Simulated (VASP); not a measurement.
Consider the following.

```yaml
crystal:
  lattice:
    - [0.00000, 3.04585, 3.04585]
    - [3.04585, 0.00000, 3.04585]
    - [3.04585, 3.04585, 0.00000]
  atoms:
    - { symbol: Hg, position: [0.00000, 0.00000, 0.00000] }
    - { symbol: Se, position: [0.75000, 0.75000, 0.75000] }
```

Method: PBE GGA, VASP's PBE PAW potentials (set 64) (plane waves; VASP). Settings: 300 eV cut-off, 9×9×9 Γ-centred mesh, Fermi-Dirac smearing of 0.10 eV, potentials Hg Se.

### Question
Give the stress tensor in GPa (positive for a compressed cell).

### Answer

```
4.26  0.00  0.00
0.00  4.26  0.00
0.00  0.00  4.26
```
The pressure is its mean diagonal, 4.26 GPa.

The structure comes from a computed database's HgSe entry; how it stands against other phases isn't given here. The cell was not relaxed at this level.
